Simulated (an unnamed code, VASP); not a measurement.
**Two plane-wave programs on WSeS**

```
CELL_PARAMETERS angstrom
3.22151 0.00000 0.00000
-1.61076 2.78991 0.00000
0.00000 0.00000 32.00000
ATOMIC_POSITIONS crystal
W 0.00000 0.00000 0.50183
S 0.33333 0.66667 0.55004
Se 0.33333 0.66667 0.44813
```

The cell was built by a generator and needn't be a form met in nature.

Alike in both runs: functional PBE; dispersion D3(BJ); k mesh 12 × 12 × 1; occupations gaussian, width 0.02 eV; no spin polarisation.

The unnamed code relaxed the structure, and its values are those at the end. VASP's run is a single point on that final structure, the one shown.

|  | VASP | unnamed code |
| --- | --- | --- |
| version | VASP 6.6.1 | unnamed code |
| potentials or method | VASP PAW PBE potentials, release 64 (W_sv, S, Se) | scalar-relativistic, plane waves, PAW |
| plane-wave cutoff (eV) | 520 | 420 |
| valence electrons in the cell | 26 | 36 |

```csv
,VASP,unnamed code,unnamed code less VASP
gap on the k mesh at the Fermi level (eV),1.79,1.79,+0.001
least direct gap on the mesh (eV),1.81,1.81,0.000
rms of the force components (eV/Å),0.019,0.002,-0.0168
```

The functional is the same, so the differences come from potentials, cutoffs and numerics. The two sets of potentials don't hold the same shells in valence.

Caveats: spin-orbit coupling is left out, which moves the levels of the heavy elements. A hybrid or GW would open this gap; PBE tends to underestimate it.
